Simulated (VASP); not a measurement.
# ZnPt under strain

How does the pressure of ZnPt answer to a change of volume? The bands are shown for each cell. All runs use LDA. Left out of this account: 1 further run (self-consistent run: a reference on another mesh). The start is a cell from a database of measured crystal structures.

Program: VASP 6.6.1. Level of theory: LDA; plane waves and PAW (Zn, Pt). Results are calculated unless marked as measured.

### Step 1. Set-up

It takes space group P4/mmm (No. 123, tetragonal). Conventional cell: a = 2.864 Å, b = 2.864 Å, c = 3.510 Å, α = 90.00°, β = 90.00°, γ = 90.00°. Nearest to Zn lie 8 Pt at 2.68 Å and 4 Zn at 2.86 Å. Pt has 8 Zn at 2.68 Å and 4 Pt at 2.86 Å nearest. Farther neighbours are not listed.

### Step 2. Bands, cell as listed

Levels along the symmetry lines show where the bands peak and cross; KPOINTS_OPT computes them in the converged potential. LDA, the lowest rung, knows the local density alone.

Input file INCAR:

```
SYSTEM = ZnPt
PREC = Accurate
ENCUT = 400
EDIFF = 1E-06
NELM = 100
ISMEAR = -1
SIGMA = 0.05
LREAL = .FALSE.
ALGO = Normal
GGA = CA
NBANDS = 23
LASPH = .TRUE.
LORBIT = 11
LWAVE = .FALSE.
LCHARG = .FALSE.
KPAR = 2
```

Input file POSCAR:

```
ZnPt
1.0
    2.8640000000      0.0000000000      0.0000000000
    0.0000000000      2.8640000000      0.0000000000
    0.0000000000      0.0000000000      3.5100000000
Zn Pt
1 1
Direct
    0.5000000000      0.5000000000      0.5000000000
    0.0000000000      0.0000000000      0.0000000000
```

Input file KPOINTS:

```
Automatic mesh
0
Gamma
13 13 11
0 0 0
```

Input file KPOINTS_OPT:

```
Line mode
16
Line-mode
Reciprocal
  0.00000000   0.00000000   0.00000000 GAMMA
  0.00000000   0.50000000   0.00000000 X

  0.00000000   0.50000000   0.00000000 X
  0.50000000   0.50000000   0.00000000 M

  0.50000000   0.50000000   0.00000000 M
  0.00000000   0.00000000   0.00000000 GAMMA

  0.00000000   0.00000000   0.00000000 GAMMA
  0.00000000   0.00000000   0.50000000 Z

  0.00000000   0.00000000   0.50000000 Z
  0.00000000   0.50000000   0.50000000 R

  0.00000000   0.50000000   0.50000000 R
  0.50000000   0.50000000   0.50000000 A

  0.50000000   0.50000000   0.50000000 A
  0.00000000   0.00000000   0.50000000 Z

  0.00000000   0.50000000   0.00000000 X
  0.00000000   0.50000000   0.50000000 R

  0.50000000   0.50000000   0.00000000 M
  0.50000000   0.50000000   0.50000000 A
```

The projector-augmented-wave data sets are Zn and Pt (LDA family, release 64).

The run is started by

```bash
$ mpirun -np 2 vasp_std
```

The log of the run:

```text
[banner, memory and clock lines left out]
running    2 mpi-ranks, on    1 nodes
 distrk:  each k-point on    1 cores,    2 groups
 distr:  one band on    1 cores,    1 groups

 POSCAR found type information on POSCAR ZnPt
 POSCAR found :  2 types and       2 ions
 LDA part: xc-table for (Slater(with rela. corr.)+CA(PZ))
 , standard interpolation
 POSCAR, INCAR and KPOINTS ok, starting setup
 FFT: planning ... GRIDC
 FFT: planning ... GRID_SOFT
 FFT: planning ... GRID
 WAVECAR not read
 entering main loop
       N       E                     dE             d eps       ncg     rms          rms(c)
DAV:   1     0.109234782592E+03    0.10923E+03   -0.87832E+03  8365   0.107E+03
DAV:   2    -0.475171115884E+01   -0.11399E+03   -0.10601E+03  8204   0.243E+02
DAV:   3    -0.108763865499E+02   -0.61247E+01   -0.60791E+01  9303   0.556E+01
DAV:   4    -0.109345910398E+02   -0.58204E-01   -0.58193E-01  9037   0.511E+00
DAV:   5    -0.109353189831E+02   -0.72794E-03   -0.72794E-03  9527   0.583E-01    0.100E+01
DAV:   6    -0.105412294517E+02    0.39409E+00   -0.73487E-01  9563   0.136E+01    0.527E+00
DAV:   7    -0.104963789688E+02    0.44850E-01   -0.35309E-02 10694   0.242E+00    0.237E+00
DAV:   8    -0.104857583855E+02    0.10621E-01   -0.12940E-02  9486   0.986E-01    0.213E-01
DAV:   9    -0.104855527310E+02    0.20565E-03   -0.50203E-04  9564   0.499E-01    0.919E-02
DAV:  10    -0.104855119043E+02    0.40827E-04   -0.12402E-04  8877   0.730E-02    0.193E-02
DAV:  11    -0.104855119566E+02   -0.52376E-07   -0.61495E-06  9361   0.172E-02
   1 F= -.10485512E+02 E0= -.10483061E+02  d E =-.490210E-02
 Start KPOINTS_OPT (optional k-point list driver)
k-point batch [1-144\144]
       N       E                     dE             ncg
DAV:   1     0.244940413436E+05   -0.68017E+05     7196
DAV:   2     0.817172772803E+04   -0.16322E+05     7121
DAV:   3     0.732526984634E+04   -0.84646E+03     7982
DAV:   4     0.731707545132E+04   -0.81944E+01     7899
DAV:   5     0.731696104825E+04   -0.11440E+00     8073
DAV:   6     0.731695858445E+04   -0.24638E-02     8200
DAV:   7     0.731695853017E+04   -0.54284E-04     7970
DAV:   8     0.731695852897E+04   -0.11944E-05     6050
DAV:   9     0.731695852881E+04   -0.16239E-06     5335
```

Elapsed: 16 s, on 2 MPI ranks of Intel Xeon 6975P-C (Granite Rapids), shared host; peak memory 0.41 GiB.

Lines that name or quote the potential files are left out of all logs, and their timing lines are given in words.

Parts of OUTCAR (step 2):

```text
ion  position               nearest neighbor table
   1  0.500  0.500  0.500-   2 2.68   2 2.68   2 2.68   2 2.68   2 2.68   2 2.68   2 2.68   2 2.68

  LATTYP: Found a simple tetragonal cell.
 ALAT       =     2.8640000000
 C/A-ratio  =     1.2255586592

 Subroutine GETGRP returns: Found 16 space group operations
 (whereof 16 operations were pure point group operations)

The static configuration has the point symmetry D_4h.

 Found    168 irreducible k-points:

   k-points           NKPTS =    168   k-points in BZ     NKDIM =    168   number of bands    NBANDS=     23

   dimension x,y,z NGX =    20 NGY =   20 NGZ =   24
   dimension x,y,z NGXF=    40 NGYF=   40 NGZF=   48

   ENCUT  =  400.0 eV  29.40 Ry    5.42 a.u.   4.67  4.67  5.72*2*pi/ulx,y,z

   NELECT =      22.0000    total number of electrons

 k-points in reciprocal lattice and weights: Automatic mesh
   0.00000000  0.00000000  0.00000000       0.001
   0.07692308  0.00000000  0.00000000       0.002
   0.15384615  0.00000000  0.00000000       0.002
   0.23076923  0.00000000  0.00000000       0.002
   0.30769231  0.00000000  0.00000000       0.002
   0.38461538  0.00000000  0.00000000       0.002
   0.46153846  0.00000000  0.00000000       0.002
   0.07692308  0.07692308  0.00000000       0.002
   0.15384615  0.07692308  0.00000000       0.004
[...]
0.46153846  0.38461538  0.45454545       0.009
   0.46153846  0.46153846  0.45454545       0.004

 average (electrostatic) potential at core
       1 -33.0961       2 -66.7147

 E-fermi :   7.1814

 k-point     1 :       0.0000    0.0000    0.0000
  band No.  band energies     occupation
    ...
      7       2.6115      2.00000
      8       3.2344      2.00000
      9       5.7049      2.00000
     10       5.7049      2.00000
     11       6.2840      2.00000
     12       9.6343      0.00000
     13      15.5262      0.00000
     14      15.5262      0.00000
     15      16.0392      0.00000
     16      22.4332      0.00000
    ...

 k-point     2 :       0.0769    0.0000    0.0000
  band No.  band energies     occupation
    ...
      7       2.6655      2.00000
      8       3.2618      2.00000
      9       5.4226      2.00000
     10       5.6999      2.00000
     11       6.1619      2.00000
     12      10.0323      0.00000
     13      14.3905      0.00000
     14      15.7654      0.00000
     15      16.4062      0.00000
     16      22.3769      0.00000
    ...

 k-point     3 :       0.1538    0.0000    0.0000
  band No.  band energies     occupation
    ...
      7       2.7795      2.00000
      8       3.3769      2.00000
      9       4.8087      2.00000
     10       5.6859      2.00000
     11       5.8455      2.00000
     12      10.9962      0.00000
     13      12.6091      0.00000
     14      16.4371      0.00000
     15      16.5374      0.00000
     16      21.8413      0.00000
    ...

  Total       -1.8741660     -1.8741660     -1.8314260      0.0000000     -0.0000000      0.0000000
  in kB     -104.2954806   -104.2954806   -101.9170402      0.0000000     -0.0000000      0.0000000
  external PRESSURE =    -103.5026672 kB  Pullay stress =       0.0000000 kB

  energy-cutoff  :      400.00
  volume of cell :       28.79
      direct lattice vectors                 reciprocal lattice vectors
     2.864000000  0.000000000  0.000000000     0.349162011  0.000000000  0.000000000
     0.000000000  2.864000000  0.000000000     0.000000000  0.349162011  0.000000000
     0.000000000  0.000000000  3.510000000     0.000000000  0.000000000  0.284900285

 POSITION                                       TOTAL-FORCE (eV/Angst)
 -----------------------------------------------------------------------------------
      1.43200      1.43200      1.75500         0.000000      0.000000      0.000000
      0.00000      0.00000      0.00000         0.000000      0.000000      0.000000
 -----------------------------------------------------------------------------------
    total drift:                               -0.000000      0.000000      0.000000

  FREE ENERGIE OF THE ION-ELECTRON SYSTEM (eV)
  ---------------------------------------------------
  free  energy   TOTEN  =       -10.4855119566 eV

  energy  without entropy=      -10.4806098559  energy(sigma->0) =      -10.48306091

 total charge
# of ion       s       p       d       tot
------------------------------------------
    1        0.554   0.505   9.784  10.843
    2        0.639   0.525   8.161   9.325
--------------------------------------------------
tot          1.192   1.030  17.946  20.168

[... 3 further parts left out ...]
```

Spin-orbit coupling is off here; with elements this heavy it splits and shifts levels by tenths of an eV or more. At this level the cell is under a tension of 10.4 GPa, so at these settings it is away from equilibrium.

Numbers from this step:

```
SCF cycles              : 11
electrons               : 22
bands                   : 23
irreducible k-points    : 168
symmetry operations     : 16
free energy (TOTEN)     : -10.49 eV
energy at zero smearing : -10.48 eV
Fermi energy            : 7.181 eV
pressure                : -10.35 GPa
metallic                : yes
```

The electronic bands at the labelled points (eV, zero at the Fermi level; # counts the bands kept):

```csv
point,#8,#9,#10,#11,#12,#13,#14
Γ,-3.95,-1.48,-1.48,-0.90,2.45,8.34,8.34
0.47 of the way,-3.56,-3.05,-1.75,-1.52,3.61,5.11,9.35
X,-4.21,-4.14,-2.59,-1.57,1.18,9.14,9.78
0.47 of the way,-3.43,-3.15,-2.07,-1.57,1.15,8.76,9.13
M,-2.53,-2.53,-0.35,-0.35,0.19,5.10,5.49
0.53 of the way,-3.48,-3.09,-2.53,-2.03,4.59,5.35,6.89
Γ,-3.95,-1.48,-1.48,-0.90,2.45,8.34,8.34
0.53 of the way,-4.45,-2.00,-2.00,-0.93,-0.57,10.21,10.21
Z,-4.89,-2.37,-2.37,-1.87,-0.96,12.46,13.63
0.53 of the way,-3.74,-2.10,-1.91,-1.61,-1.49,6.85,7.43
R,-2.05,-1.82,-1.55,-1.24,-1.17,3.10,4.16
0.53 of the way,-4.23,-2.39,-1.07,2.02,2.47,3.40,3.54
A,-5.04,-1.24,0.20,2.62,5.18,5.18,5.59
0.53 of the way,-3.43,-3.22,-2.17,-0.96,-0.20,7.26,8.56
Z,-4.89,-2.37,-2.37,-1.87,-0.96,12.46,13.63
jump to X,-4.21,-4.14,-2.59,-1.57,1.18,9.14,9.78
0.47 of the way,-3.85,-2.52,-2.35,-1.56,0.92,5.56,6.27
R,-2.05,-1.82,-1.55,-1.24,-1.17,3.10,4.16
jump to M,-2.53,-2.53,-0.35,-0.35,0.19,5.10,5.49
0.53 of the way,-4.21,-1.96,0.20,2.36,2.36,3.70,5.20
A,-5.04,-1.24,0.20,2.62,5.18,5.18,5.59
```

Of the projections kept (Zn, Pt), the largest for each band there; the rest of the weight can lie on other orbitals:

```csv
point,#8,#9,#10,#11,#12,#13,#14
Γ,Pt 0.76,Pt 0.94,Pt 0.94,Pt 0.98,Zn 0.50,Zn 0.60,Zn 0.60
X,Pt 0.98,Zn 0.74,Pt 0.98,Pt 1.00,Pt 0.95,Zn 0.60,Pt 0.68
M,Pt 0.81,Pt 0.81,Pt 0.51,Pt 0.51,Pt 1.00,Pt 0.88,Zn 0.62
Γ,Pt 0.76,Pt 0.94,Pt 0.94,Pt 0.98,Zn 0.50,Zn 0.60,Zn 0.60
Z,Pt 1.00,Pt 0.96,Pt 0.96,Pt 0.96,Pt 1.00,Zn 1.00,Zn 0.71
R,Pt 0.92,Zn 0.55,Pt 0.93,Pt 0.65,Pt 0.95,Pt 0.90,Pt 0.54
```

There is no gap at this level.

### Step 3. Bands, volume times 1.04

The cell is expanded evenly, with fractional positions held.

INCAR is that of step 2.

Input file POSCAR:

```
ZnPt
1.0
    2.9016885325      0.0000000000      0.0000000000
    0.0000000000      2.9016885325      0.0000000000
    0.0000000000      0.0000000000      3.5561895074
Zn Pt
1 1
Direct
    0.5000000000      0.5000000000      0.5000000000
    0.0000000000      0.0000000000      0.0000000000
```

KPOINTS is that of step 2.

KPOINTS_OPT is that of step 2.

The run is started by

```bash
$ mpirun -np 2 vasp_std
```

The log of the run:

```text
[... set-up lines as in an earlier step ...]
 entering main loop
       N       E                     dE             d eps       ncg     rms          rms(c)
DAV:   1     0.109915351736E+03    0.10992E+03   -0.86630E+03  8246   0.106E+03
DAV:   2    -0.466610241952E+01   -0.11458E+03   -0.10648E+03  8267   0.241E+02
DAV:   3    -0.107729359683E+02   -0.61068E+01   -0.60615E+01  9240   0.555E+01
DAV:   4    -0.108297942459E+02   -0.56858E-01   -0.56848E-01  9002   0.503E+00
DAV:   5    -0.108305117457E+02   -0.71750E-03   -0.71750E-03  9548   0.584E-01    0.893E+00
DAV:   6    -0.104461656580E+02    0.38435E+00   -0.76852E-01  9413   0.133E+01    0.473E+00
DAV:   7    -0.104039654567E+02    0.42200E-01   -0.35147E-02 10683   0.249E+00    0.228E+00
DAV:   8    -0.103926987408E+02    0.11267E-01   -0.17747E-02  9513   0.122E+00    0.265E-01
DAV:   9    -0.103923389915E+02    0.35975E-03   -0.80021E-04  9632   0.641E-01    0.108E-01
DAV:  10    -0.103922927536E+02    0.46238E-04   -0.16146E-04  8887   0.828E-02    0.222E-02
DAV:  11    -0.103922925330E+02    0.22065E-06   -0.62648E-06  9287   0.217E-02
   1 F= -.10392293E+02 E0= -.10389721E+02  d E =-.514393E-02
 Start KPOINTS_OPT (optional k-point list driver)
k-point batch [1-144\144]
       N       E                     dE             ncg
DAV:   1     0.238986359360E+05   -0.68557E+05     7078
DAV:   2     0.738185181161E+04   -0.16517E+05     7072
DAV:   3     0.649947403849E+04   -0.88238E+03     7954
DAV:   4     0.649090785184E+04   -0.85662E+01     7816
DAV:   5     0.649078956507E+04   -0.11829E+00     8136
DAV:   6     0.649078697298E+04   -0.25921E-02     8187
DAV:   7     0.649078691447E+04   -0.58506E-04     8004
DAV:   8     0.649078691316E+04   -0.13099E-05     6008
DAV:   9     0.649078691297E+04   -0.19185E-06     5356
```

The job ended after 16 s (2 MPI ranks; peak memory 0.42 GiB).

OUTCAR, selected parts (step 3):

```text
  LATTYP: Found a simple tetragonal cell.
 ALAT       =     2.9016885325
 C/A-ratio  =     1.2255586592

The static configuration has the point symmetry D_4h.

 Found    168 irreducible k-points:

   ENCUT  =  400.0 eV  29.40 Ry    5.42 a.u.   4.73  4.73  5.80*2*pi/ulx,y,z

   NELECT =      22.0000    total number of electrons

 E-fermi :   6.6574

 k-point     1 :       0.0000    0.0000    0.0000
  band No.  band energies     occupation
    ...
      7       2.3082      2.00000
      8       2.8732      2.00000
      9       5.2327      2.00000
     10       5.2327      2.00000
     11       5.7884      2.00000
     12       9.1401      0.00000
     13      14.8730      0.00000
     14      14.8730      0.00000
     15      15.0985      0.00000
     16      21.5996      0.00000
    ...

 k-point     2 :       0.0769    0.0000    0.0000
  band No.  band energies     occupation
    ...
      7       2.3601      2.00000
      8       2.9023      2.00000
      9       4.9738      2.00000
     10       5.2288      2.00000
     11       5.6757      2.00000
     12       9.5127      0.00000
     13      13.6894      0.00000
     14      15.1002      0.00000
     15      15.5319      0.00000
     16      21.5290      0.00000
    ...

  Total       -3.0623216     -3.0623216     -2.9595810      0.0000000      0.0000000      0.0000000
  in kB     -163.8607322   -163.8607322   -158.3632232      0.0000000      0.0000000      0.0000000
  external PRESSURE =    -162.0282292 kB  Pullay stress =       0.0000000 kB

  energy-cutoff  :      400.00
  volume of cell :       29.94
      direct lattice vectors                 reciprocal lattice vectors
     2.901688533  0.000000000  0.000000000     0.344626926  0.000000000  0.000000000
     0.000000000  2.901688533  0.000000000     0.000000000  0.344626926  0.000000000
     0.000000000  0.000000000  3.556189507     0.000000000  0.000000000  0.281199862

 POSITION                                       TOTAL-FORCE (eV/Angst)
 -----------------------------------------------------------------------------------
      1.45084      1.45084      1.77809         0.000000      0.000000      0.000000
      0.00000      0.00000      0.00000         0.000000      0.000000      0.000000
 -----------------------------------------------------------------------------------
    total drift:                               -0.000000      0.000000      0.000000

  FREE ENERGIE OF THE ION-ELECTRON SYSTEM (eV)
  ---------------------------------------------------
  free  energy   TOTEN  =       -10.3922925330 eV

  energy  without entropy=      -10.3871486072  energy(sigma->0) =      -10.38972057

 total charge
# of ion       s       p       d       tot
------------------------------------------
    1        0.543   0.470   9.777  10.791
    2        0.622   0.485   8.139   9.246
--------------------------------------------------
tot          1.165   0.956  17.916  20.037

[... 4 parts as in an earlier step ...]

[... 6 further parts left out ...]
```

This step gave:

```
free energy (TOTEN)     : -10.39 eV
energy at zero smearing : -10.39 eV
Fermi energy            : 6.657 eV
pressure                : -16.20 GPa
```

Electronic bands along the path, in eV, zero at the Fermi level; # counts the bands kept:

```csv
point,#8,#9,#10,#11,#12,#13,#14,#15
Γ,-3.78,-1.43,-1.43,-0.87,2.48,8.22,8.22,8.44
0.53 of the way,-3.29,-3.13,-1.82,-1.46,2.85,5.58,9.03,10.58
X,-3.98,-3.97,-2.45,-1.50,1.09,9.01,9.57,11.02
0.47 of the way,-3.27,-2.98,-1.99,-1.49,1.08,8.53,8.81,10.03
M,-2.44,-2.44,-0.23,-0.23,0.15,4.84,5.17,8.91
0.47 of the way,-3.00,-2.97,-2.43,-2.06,3.86,4.97,7.54,9.82
Γ,-3.78,-1.43,-1.43,-0.87,2.48,8.22,8.22,8.44
0.47 of the way,-4.13,-1.82,-1.82,-0.89,-0.12,9.60,9.60,12.41
Z,-4.61,-2.25,-2.25,-1.78,-0.93,12.35,13.24,13.24
0.47 of the way,-3.79,-2.03,-1.91,-1.50,-1.43,7.30,8.10,13.24
R,-1.96,-1.65,-1.49,-1.13,-1.10,2.91,3.91,13.15
0.47 of the way,-3.77,-2.65,-1.07,1.49,1.92,3.13,3.48,9.24
A,-4.76,-1.19,0.17,2.50,5.09,5.09,5.52,6.67
0.53 of the way,-3.26,-3.05,-2.06,-0.95,-0.19,7.03,8.35,9.09
Z,-4.61,-2.25,-2.25,-1.78,-0.93,12.35,13.24,13.24
jump to X,-3.98,-3.97,-2.45,-1.50,1.09,9.01,9.57,11.02
0.53 of the way,-3.51,-2.18,-2.14,-1.50,0.76,4.79,5.62,13.80
R,-1.96,-1.65,-1.49,-1.13,-1.10,2.91,3.91,13.15
jump to M,-2.44,-2.44,-0.23,-0.23,0.15,4.84,5.17,8.91
0.47 of the way,-3.78,-2.01,0.16,1.89,1.89,3.79,4.93,9.29
A,-4.76,-1.19,0.17,2.50,5.09,5.09,5.52,6.67
```

Of the projections kept (Zn, Pt), the largest for each band there; the rest of the weight can lie on other orbitals:

```csv
point,#8,#9,#10,#11,#12,#13,#14,#15
Γ,Pt 0.78,Pt 0.95,Pt 0.95,Pt 0.98,Zn 0.50,Zn 0.60,Zn 0.60,Pt 0.56
X,Pt 0.92,Pt 0.98,Pt 0.98,Pt 1.00,Pt 0.95,Zn 0.59,Pt 0.69,Zn 0.60
M,Pt 0.83,Pt 0.83,Zn 0.50,Zn 0.50,Pt 1.00,Pt 0.89,Zn 0.62,Zn 1.00
Γ,Pt 0.78,Pt 0.95,Pt 0.95,Pt 0.98,Zn 0.50,Zn 0.60,Zn 0.60,Pt 0.56
Z,Pt 1.00,Pt 0.96,Pt 0.96,Pt 0.97,Pt 1.00,Zn 1.00,Zn 0.73,Zn 0.73
R,Pt 0.93,Zn 0.55,Pt 0.93,Pt 0.96,Pt 0.65,Pt 0.91,Pt 0.54,Zn 1.00
```

 The pressure is -16.20 GPa.

For the pressure, step 2 gave -10.4 GPa; this run, with cell volume +4.0 %, gives -16.2 GPa.

[end of part 1 of 3]

[Lines on the potential files, build, host, timing and source positions are cut from VASP's logs without a mark.]

[Logs are printed without paths, hosts, clocks, repeated set-up lines and the standing remarks that a program may print on its own settings, such as how far it seeks lower states.]

[Hosts, paths, dates, database ids (printed as entryN), source tags and the programs' standing remarks are cut or masked in the printed files.]

[A measured line is paired with the nearest computed mode of its activity, which favours agreement.]

[In band tables of VASP the shares of atoms and orbitals are scaled to a sum of 1 inside the atoms' spheres.]
